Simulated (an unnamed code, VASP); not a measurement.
## Two plane-wave programs on RbRe2

The input INCAR:

```
  PREC = Accurate
  ENCUT = 600
  EDIFF = 1E-6
  ISMEAR = 0
  SIGMA = 0.1
  LREAL = F
  LASPH = T
  NELM = 100
  ALGO = Normal
  ISIF = 3
  LWAVE = F
  LCHARG = F
  GGA = PE
  IBRION = 2
  NSW = 90
  EDIFFG = -0.04
```

The input KPOINTS:

```
Automatic mesh
0
Gamma
  6 6 4
```

POSCAR

```
RbRe2
1.0
    4.1202888492      0.0000000000      0.0000000000
   -2.0601444246      3.5682748143      0.0000000000
    0.0000000000      0.0000000000      4.4488168637
Rb Re
1 2
Direct
    0.0000000000      0.0000000000      0.0000000000
    0.3333333333      0.6666666667      0.5000000000
    0.6666666667      0.3333333333      0.5000000000
```

Input for the unnamed code:

```yaml
crystal:
  lattice:
    - [4.1202888492, 0.0, 0.0]
    - [-2.0601444246, 3.5682748143, 0.0]
    - [0.0, 0.0, 4.4488168637]
  atoms:
    - { symbol: Rb, position: [0.0, 0.0, 0.0] }
    - { symbol: Re, position: [0.3333333333, 0.6666666667, 0.5] }
    - { symbol: Re, position: [0.6666666667, 0.3333333333, 0.5] }
basis:
  ecutwfc: 420
kpoints:
  mp_grid: { grid: [6, 6, 4] }
hamiltonian:
  xc: pbe
scf:
  occupations: { method: gaussian, width: 0.1 }
  lower_state_search: "off"
output:
  forces: true
  stress: true
  eigenvalues: true
relax:
  adjacent_minimum: "off"
  f_tol: 0.04
  max_steps: 70
  cell: { stress_tol: 0.4 }
```

Alike in both runs: task relaxation of cell and atoms; functional PBE; k mesh 6 × 6 × 4; occupations gaussian, width 0.1 eV; no spin polarisation.

```csv
,VASP,unnamed code
version,VASP 6.6.1,unnamed code
potentials or method,"VASP PAW PBE potentials, release 64 (Rb_sv, Re)","scalar-relativistic, plane waves, PAW"
plane-wave cutoff (eV),600,420
valence electrons in the cell,23,39
```

The unnamed code gave:

```
gap on the k mesh at the Fermi level, each at its own relaxed structure (eV) : none
relaxed volume (Å³/atom)                                                     : 30.38
relaxed cell length with the largest relative difference (Å)                 : 4.113
energy change over the relaxation (meV/atom)                                 : -570
```

**Question.** Estimate VASP's values.

**Answer.** gap on the k mesh at the Fermi level, each at its own relaxed structure (eV): none; relaxed volume (Å³/atom): 30.10; relaxed cell length with the largest relative difference (Å): 4.096; energy change over the relaxation (meV/atom): -571.

A gap of «none» marks a metal or a gap that the smearing closes. The two sets of potentials don't hold the same shells in valence.

Caveats: the volume moved by over 15 % (VASP). Spin-orbit coupling is left out, which matters for the levels of Re.

Run times:

- unnamed code: 21 s of wall time on 1 thread of an Intel Xeon at 2.6 GHz (Ice Lake), started by `dft run input.yaml --threads 1 --pin off --max-ram 2560MiB --backend cpu --events-out ev --progress --plain --runs-dir out`.

Each time is that of a single run on a host shared with other jobs, which can slow it. The unnamed code's time covers its whole relaxation, of 13 steps. The unnamed code was a development build. These times show the scale of the cost.
